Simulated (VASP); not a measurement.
Level of theory: PBEsol GGA with spin-orbit coupling, VASP's PBE PAW potentials (set 64) (plane waves; VASP).

Input for VASP

### POSCAR
```
CsCaH3
1
    4.6211900000     0.0000000000     0.0000000000
    0.0000000000     4.6211900000     0.0000000000
    0.0000000000     0.0000000000     4.6211900000
Cs Ca H
1 1 3
Direct
  0.0000000000   0.0000000000   0.0000000000
  0.5000000000   0.5000000000   0.5000000000
  0.5000000000   0.0000000000   0.5000000000
  0.0000000000   0.5000000000   0.5000000000
  0.5000000000   0.5000000000   0.0000000000
```

### INCAR
```
ALGO=Normal
EDIFF=1E-6
ENCUT=300
GGA=PS
GGA_COMPAT=F
ISIF=2
ISMEAR=-1
LASPH=T
LCHARG=F
LMAXMIX=4
LNONCOLLINEAR=T
LORBIT=11
LREAL=F
LSORBIT=T
LWAVE=F
MAGMOM=15*0.0
NELM=100
PREC=Accurate
SIGMA=0.01
SYSTEM=CsCaH3
```

**KPOINTS**
```
Regular mesh
0
gamma
  6 6 6
```

POTCAR, in this order: Cs_sv Ca_sv H (PBE.64 set). Program: vasp_ncl.

The run wrote:

OSZICAR:
```
       N       E                     dE             d eps       ncg     rms          rms(c)
DAV:   1     0.125273270158E+03    0.12527E+03   -0.76796E+03  1288   0.865E+02
DAV:   2    -0.581987152084E+01   -0.13109E+03   -0.12797E+03  1502   0.245E+02
DAV:   3    -0.160345101674E+02   -0.10215E+02   -0.10189E+02  1804   0.608E+01
DAV:   4    -0.164949655425E+02   -0.46046E+00   -0.45928E+00  1816   0.111E+01
DAV:   5    -0.165069087860E+02   -0.11943E-01   -0.11942E-01  1798   0.154E+00    0.623E+00
DAV:   6    -0.154345722786E+02    0.10723E+01   -0.12420E+00  1398   0.510E+00    0.312E+00
DAV:   7    -0.151405999997E+02    0.29397E+00   -0.16048E+00  1484   0.516E+00    0.854E-01
DAV:   8    -0.151474879340E+02   -0.68879E-02   -0.95438E-02  1640   0.169E+00    0.525E-01
DAV:   9    -0.151496597215E+02   -0.21718E-02   -0.10585E-02  1622   0.747E-01    0.140E-01
DAV:  10    -0.151488804058E+02    0.77932E-03   -0.32009E-03  1530   0.314E-01    0.410E-02
DAV:  11    -0.151489186719E+02   -0.38266E-04   -0.40556E-04  1666   0.161E-01    0.133E-02
DAV:  12    -0.151489217989E+02   -0.31270E-05   -0.13827E-05  1818   0.228E-02    0.123E-02
DAV:  13    -0.151489237056E+02   -0.19067E-05   -0.46674E-06  1626   0.215E-02    0.573E-03
DAV:  14    -0.151489245432E+02   -0.83769E-06   -0.35790E-06  1762   0.162E-02
   1 F= -.15148925E+02 E0= -.15148925E+02  d E =-.189233E-10  mag=     0.0000    -0.0000     0.0000
```

**OUTCAR**
```
------------------------ aborting loop because EDIFF is reached ----------------------------------------
  FORCE on cell =-STRESS in cart. coord.  units (eV):
  Direction    XX          YY          ZZ          XY          YZ          ZX
  --------------------------------------------------------------------------------------
  Total       -1.1372122     -1.1372122     -1.1372122      0.0000000     -0.0000000      0.0000000
  in kB      -18.4625042    -18.4625042    -18.4625042      0.0000000     -0.0000000      0.0000000
  external PRESSURE =     -18.4625042 kB  Pullay stress =       0.0000000 kB
  volume of cell :       98.69
      direct lattice vectors                 reciprocal lattice vectors
     4.621190000  0.000000000  0.000000000     0.216394478  0.000000000  0.000000000
     0.000000000  4.621190000  0.000000000     0.000000000  0.216394478  0.000000000
     0.000000000  0.000000000  4.621190000     0.000000000  0.000000000  0.216394478
 POSITION                                       TOTAL-FORCE (eV/Angst)
 -----------------------------------------------------------------------------------
      0.00000      0.00000      0.00000         0.000000      0.000000      0.000000
      2.31060      2.31060      2.31060         0.000000      0.000000      0.000000
      2.31060      0.00000      2.31060         0.000000      0.000000      0.000000
      0.00000      2.31060      2.31060         0.000000      0.000000      0.000000
      2.31060      2.31060      0.00000         0.000000      0.000000      0.000000
 -----------------------------------------------------------------------------------
    total drift:                                0.000000      0.000000      0.000000
  FREE ENERGIE OF THE ION-ELECTRON SYSTEM (eV)
  ---------------------------------------------------
  free  energy   TOTEN  =       -15.1489245432 eV

  energy  without entropy=      -15.1489245432  energy(sigma->0) =      -15.14892454

 total charge

# of ion       s       p       d       tot
------------------------------------------
    1        1.858   4.681   0.044   6.584
    2        2.044   5.856   0.205   8.105
    3        0.513   0.001   0.000   0.513
    4        0.513   0.001   0.000   0.513
    5        0.513   0.001   0.000   0.513
--------------------------------------------------
tot          5.440  10.539   0.249  16.229

 magnetization (x)

# of ion       s       p       d       tot
------------------------------------------
    1        0.000   0.000  -0.000   0.000
    2        0.000   0.000  -0.000  -0.000
    3        0.000   0.000   0.000   0.000
    4        0.000  -0.000   0.000  -0.000
    5        0.000  -0.000   0.000   0.000
--------------------------------------------------
tot          0.000   0.000  -0.000   0.000

 magnetization (y)

# of ion       s       p       d       tot
------------------------------------------
    1        0.000   0.000  -0.000   0.000
    2       -0.000   0.000   0.000   0.000
    3        0.000   0.000   0.000   0.000
    4       -0.000  -0.000   0.000  -0.000
    5        0.000  -0.000   0.000   0.000
--------------------------------------------------
tot         -0.000   0.000   0.000   0.000

 magnetization (z)

# of ion       s       p       d       tot
------------------------------------------
    1        0.000  -0.000   0.000   0.000
    2        0.000   0.000   0.000   0.000
    3        0.000  -0.000   0.000   0.000
    4       -0.000  -0.000   0.000  -0.000
    5        0.000   0.000   0.000   0.000
--------------------------------------------------
tot          0.000   0.000   0.000   0.000

 Ion:    1  E_soc:     -0.3294213

 Ion:    2  E_soc:     -0.0057419

 Ion:    3  E_soc:     -0.0000000

 Ion:    4  E_soc:     -0.0000000

 Ion:    5  E_soc:     -0.0000000
```
(Selected blocks of OUTCAR.)

At this cut-off the stress carries a Pulay error, which pulls relaxed volumes low.

The structure comes from a computed database's CsCaH3 entry (Pm-3m); how it stands against other phases isn't given here. The cell was not relaxed at this level. The run is one of a series of settings (GGA_COMPAT = .FALSE., LNONCOLLINEAR = .TRUE., LSORBIT = .TRUE., MAGMOM = 0.0 0.0 0.0 0.0 0.0 0.0 0.0 0.0 0.0 0.0 0.0 0.0 0.0 0.0 0.0, program vasp_ncl against the base run), some of them coarse on purpose.
